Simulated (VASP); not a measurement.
Here is the system:

```
Sn
1.0
    0.00000     3.11348     3.11348
    3.11348     0.00000     3.11348
    3.11348     3.11348     0.00000
Sn
2
Direct
  0.00000   0.00000   0.00000
  0.25000   0.25000   0.25000
```

These are r2SCAN meta-GGA, VASP's PBE PAW potentials (set 64) (plane waves; VASP) values and carry that method's errors. Numerical set-up: 500 eV cut-off, 7×7×7 Γ-centred mesh, Gaussian smearing of 0.050 eV, potentials Sn_d.

The starting cell is already compressed: its calculated pressure is about 10 GPa. Energy and stress use the plane-wave basis of the starting cell.

### Question
The ions, cell shape and volume at an external pressure of 20.0 GPa are relaxed. Which structure does the run end with?

### Answer

```
Sn
1.0
    0.00000     3.01646     3.01646
    3.01646     0.00000     3.01646
    3.01646     3.01646     0.00000
Sn
2
Cartesian
  0.00000   0.00000   0.00000
  1.50823   1.50823   1.50823
```
Space group Fd-3m (227), at a tolerance of 0.03 Å.

### Question
How do energy and volume change from the first to the last step?

### Answer
The energy (σ→0) changes by +250.2 meV/atom and the volume by -9.1 %, in 5 ionic steps.

The compound is Sn in the diamond structure, grey tin, stable below 13 °C at ambient pressure. This run relaxes it under an external pressure of 20 GPa, where real tin takes denser, metallic structures, so the compressed diamond structure is hypothetical. Symmetry was kept, so distortions that lower it aren't found.
